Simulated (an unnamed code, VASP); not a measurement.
# Cross-check of W (W(310) slab) between VASP and the unnamed code, part 2 of 2

Wanted: the spread between two codes on one cell, functional and k mesh. The cell is taken from a series of runs on this material, whose earlier steps may have relaxed, scaled, displaced or heated it; both programs get it as it stands.

VASP 6.6.1 and the unnamed code.

So far: Starting point; VASP: single point, PBE.

### Step 3. The unnamed code: single point, PBE

Level of this step: the unnamed code beside VASP: Kohn-Sham DFT, plane waves, PBE (unnamed code).

The unnamed code runs on its default PAW (the set named soft_2) files.

The same cell, functional, mesh and smearing now go to the unnamed code, which takes its cutoff from its data sets.

File input.yaml:

```yaml
crystal:
  lattice:
    - [6.37, 0.0, 0.0]
    - [-1.5925, 5.03593, 0.0]
    - [0.0, 0.0, 27.08623]
  atoms:
    - { symbol: W, position: [0.29667, 0.18638, 0.28444] }
    - { symbol: W, position: [0.45272, 0.8095, 0.31421] }
    - { symbol: W, position: [0.10056, 0.40215, 0.35062] }
    - { symbol: W, position: [0.24934, 0.99763, 0.38916] }
    - { symbol: W, position: [0.39932, 0.59684, 0.42568] }
    - { symbol: W, position: [0.04966, 0.19905, 0.46288] }
    - { symbol: W, position: [0.2, 0.8, 0.5] }
    - { symbol: W, position: [0.35034, 0.40095, 0.53712] }
    - { symbol: W, position: [0.00068, 0.00316, 0.57432] }
    - { symbol: W, position: [0.15066, 0.60237, 0.61084] }
    - { symbol: W, position: [0.29944, 0.19785, 0.64938] }
    - { symbol: W, position: [0.44728, 0.7905, 0.68579] }
    - { symbol: W, position: [0.10333, 0.41362, 0.71556] }
    - { symbol: W, position: [0.79667, 0.18638, 0.28444] }
    - { symbol: W, position: [0.95272, 0.8095, 0.31421] }
    - { symbol: W, position: [0.60056, 0.40215, 0.35062] }
    - { symbol: W, position: [0.74934, 0.99763, 0.38916] }
    - { symbol: W, position: [0.89932, 0.59684, 0.42568] }
    - { symbol: W, position: [0.54966, 0.19905, 0.46288] }
    - { symbol: W, position: [0.7, 0.8, 0.5] }
    - { symbol: W, position: [0.85034, 0.40095, 0.53712] }
    - { symbol: W, position: [0.50068, 0.00316, 0.57432] }
    - { symbol: W, position: [0.65066, 0.60237, 0.61084] }
    - { symbol: W, position: [0.79944, 0.19785, 0.64938] }
    - { symbol: W, position: [0.94728, 0.7905, 0.68579] }
    - { symbol: W, position: [0.60333, 0.41362, 0.71556] }
kpoints:
  mp_grid: { grid: [6, 7, 1] }
hamiltonian:
  xc: pbe
scf:
  occupations: { method: fermi_dirac, width: 0.1 }
output:
  forces: true
  populations: true
  dos:
    method: { smearing: { sigma: 0.08 } }
    de: 0.1
    projected: { site_lists: { W: [W] } }
  eigenvalues: true
  write_density: true
  write_potential: true
  volumetric_format: npy
```

On the command line:

```bash
$ dft run input.yaml --threads 6 --pin off --max-ram 102400MiB --backend cuda --events-out ev --progress --plain --runs-dir out
```

Numbers of over 12 decimals in the logs are rounded to 6 here.

What it wrote:

```text
Engine: dft, x86_64-unknown-linux-gnu
Pseudopotentials: kind: paw
Pseudopotential: W, paw, valence charge 14, recommended cutoff 420 eV (normal), W.paw
Functional definition: PBE
  parameter kappa = 0.804
  parameter beta = 0.066725
  exchange = pbe_x(kappa = kappa, mu = beta*pi^2/3)
  correlation = pbe_c(beta = beta)
device memory: the entry about to start is reckoned to put 17.8 GiB on a device that reports 78.6 GiB free
GPU FFT provider: cuFFT
GPU libraries: cuBLAS 13.8.2, cuFFT 12.4.0, cuSOLVER 12.3.4
Crystal: 26 atoms, lattice volume = 868.896 Å³
Basis set: ecut = 420 eV, 17023 PW (Γ), exchange–correlation on 90×72×384 points (8 copies of the dense FFT grid, shifted against one another)
Bands: 219, of which v1, the nominal top of the filled ones, is band 182 counted from 1 (181 counted from 0)
Symmetry: 4 space group operations
Space group: P-1 (ITA 2), of the structure as read, at distance tolerance 9.5e-5 Å
k-points: 22 of 42
Non-local potential: W, projectors of the file, l = 0: 3, l = 1: 2, l = 2: 2, l = 3: 1
PAW form: soft (Blöchl's): semilocal exchange-correlation on the pseudo side does not see the compensation charge
PAW one-centre angular grid: W, 590 points (default); XC on 64 Gauss nodes
Initial density: superposition of atomic densities (neutral atoms: chi_scale 0, normalization atom), corrected by the library's trained network
Initial wavefunctions: pseudopotential atomic-orbital guess
GPU buffer pool allocated for 311040 grid points (all kernels)
GPU transforms: local potential and band sums: pruned to the plane-wave sphere, on 45×36×192
Functional: x = pbe(κ = 0.804, μ = 0.219515), c = pbe(β = 0.066725)
SCF iter   1: F=—  HF=-269990.701303 eV  |F-HF|=—  |Δ(HF+E_count)|=         —  Δρ=4.64e-3  dr2=2.24e0  ethr=1.77e-3  ⟨swp⟩=9.5  Hψ=23241  notcnv=0
preconditioner: auto → LDOS  [metal: Δε(μ)=0.028 eV  Ē_g=4.656 eV  σ=0.100 eV  W_gap=0.07  n_scr=188 (ndim 8)  ℏωp=15.7 eV  f_vac=0.455  D(μ)=16.49/eV (n_scr^D=86)  β→1.0]
SCF iter   2: F=—  HF=-269990.664533 eV  |F-HF|=—  |Δ(HF+E_count)|=   3.68e-2  Δρ=2.62e-3  dr2=2.82e-1  ethr=6.16e-4  ⟨swp⟩=2.2  Hψ=6792  notcnv=0
SCF iter   3: F=—  HF=-269990.643387 eV  |F-HF|=—  |Δ(HF+E_count)|=   2.11e-2  Δρ=9.74e-4  dr2=3.45e-2  ethr=7.76e-5  ⟨swp⟩=2.1  Hψ=6970  notcnv=0
SCF iter   4: F=—  HF=-269990.642007 eV  |F-HF|=—  |Δ(HF+E_count)|=   1.38e-3  Δρ=1.73e-4  dr2=3.78e-4  ethr=9.48e-6  ⟨swp⟩=2.6  Hψ=6809  notcnv=0
SCF iter   5: F=—  HF=-269990.637000 eV  |F-HF|=—  |Δ(HF+E_count)|=   5.01e-3  Δρ=8.19e-5  dr2=1.38e-4  ethr=1.04e-7  ⟨swp⟩=3.0  Hψ=8532  notcnv=0
SCF iter   6: F=—  HF=-269990.637014 eV  |F-HF|=—  |Δ(HF+E_count)|=   1.38e-5  Δρ=2.70e-5  dr2=2.36e-5  ethr=3.80e-8  ⟨swp⟩=2.0  Hψ=6396  notcnv=0
SCF iter   7: F=—  HF=-269990.640148 eV  |F-HF|=—  |Δ(HF+E_count)|=   3.13e-3  Δρ=8.79e-6  dr2=1.82e-6  ethr=6.49e-9  ⟨swp⟩=2.0  Hψ=6641  notcnv=0
SCF iter   8: F=—  HF=-269990.640149 eV  |F-HF|=—  |Δ(HF+E_count)|=   4.60e-7  Δρ=2.85e-6  dr2=2.05e-7  ethr=4.99e-10  ⟨swp⟩=3.5  Hψ=8410  notcnv=0
SCF iter   9: F=-269990.640149 eV  HF=-269990.640149 eV  |F-HF|=1.25e-8  |Δ(HF+E_count)|=   1.83e-8  Δρ=1.12e-6  dr2=3.38e-8  ethr=2.75e-11  ⟨swp⟩=17.8  Hψ=41298  notcnv=0
SCF 1 converged in 9 iterations: F = -269990.640149 eV  dr2 = 3.38e-8
  greatest PAW one-centre occupation: 1.000 electrons in one spin orbital (limit 2), on the W atom at site 23 (counted from 0), in its partial waves of l = 0
[...]
k-point 1: bands = [... 178 lower, 8.1688, 8.2433, 8.4602, 8.6109, 8.7038, 8.8811, 8.8909, 8.9196, ... 33 higher]
  k-point 2: bands = [... 178 lower, 8.3992, 8.4296, 8.6002, 8.6814, 8.7894, 8.8034, 8.9261, 8.9766, ... 33 higher]
  k-point 21: bands = [... 178 lower, 8.2831, 8.4176, 8.4235, 8.5370, 8.8644, 9.0473, 9.1394, 9.2172, ... 33 higher]
--- Löwdin populations: 26 sites ---
  site symbol       q [e]
     0      W     13.9384
     1      W     13.8732
     2      W     13.8728
     3      W     13.8027
     4      W     13.8582
     5      W     13.8463
     6      W     13.8367
     7      W     13.8463
     8      W     13.8582
     9      W     13.8027
    10      W     13.8728
    11      W     13.8732
    12      W     13.9384
    13      W     13.9384
    14      W     13.8732
    15      W     13.8728
    16      W     13.8027
    17      W     13.8582
    18      W     13.8463
    19      W     13.8367
    20      W     13.8463
    21      W     13.8582
    22      W     13.8027
    23      W     13.8728
    24      W     13.8732
    25      W     13.9384
  spilling = 0.009781 (of n_electrons = 364.000000)
```

The job ended after 6.5 s (1 × NVIDIA H100 80GB HBM3 with 6 threads of AMD EPYC 7R13 (Zen 3), shared host; peak memory 1.5 GiB).

### Step 4. Side by side

Known differences besides the potentials themselves: the data sets hold 364 valence electrons in the unnamed code (on its default PAW (the set named soft_2) files) and 156 in VASP; the cutoff is 420 eV in the unnamed code and 520 eV in VASP. Total energies have different zeros and are not compared.

Forces on 7 of the 26 atoms, those with the largest forces and the largest differences (eV/Å; atoms numbered as in POSCAR):

```csv
atom,"unnamed code x, y, z","VASP x, y, z"
W1,"0.006, 0.054, -0.011","0.006, -0.072, 0.323"
W12,"0.017, 0.080, -0.001","0.015, -0.133, -0.082"
W13,"-0.006, -0.054, 0.011","-0.006, 0.072, -0.323"
W14,"0.006, 0.054, -0.011","0.006, -0.072, 0.323"
W15,"-0.017, -0.080, 0.001","-0.015, 0.133, 0.082"
W25,"0.017, 0.080, -0.001","0.015, -0.133, -0.082"
W26,"-0.006, -0.054, 0.011","-0.006, 0.072, -0.323"
```

The forces differ by 99 meV/Å r.m.s., where the r.m.s. force is 0.027 eV/Å in the unnamed code and 0.085 eV/Å in VASP: the atoms lie near their places of rest in the unnamed code, so a percentage would say little (all taken over all components). Where the cell holds vacuum, a pressure given here is an average over it and none of the material.

### Step 5. What came out

| Property | Result |
| --- | --- |
| r.m.s. force difference (single point, PBE) | 99 meV/Å |

What this shows: The r.m.s. force difference is 99 meV/Å (single point, PBE), beyond the 12 meV/Å picked in this series as the mark of a large difference. The data sets hold unlike numbers of valence electrons (364 in the unnamed code and 156 in VASP), so part of the differences may come from the potentials. What causes the difference of the single point, PBE pair stays open here. How closely two codes agree says nothing of how well the functional describes the real material.

[Lines on the potential files, build, host, timing and source positions are cut from VASP's logs without a mark.]

[Logs are printed without paths, hosts, clocks, repeated set-up lines and the standing remarks that a program may print on its own settings, such as how far it seeks lower states.]

[Hosts, paths, dates, database ids (printed as entryN), source tags and the programs' standing remarks are cut or masked in the printed files.]

[VASP runs that did not converge can be left out without a line of their own.]
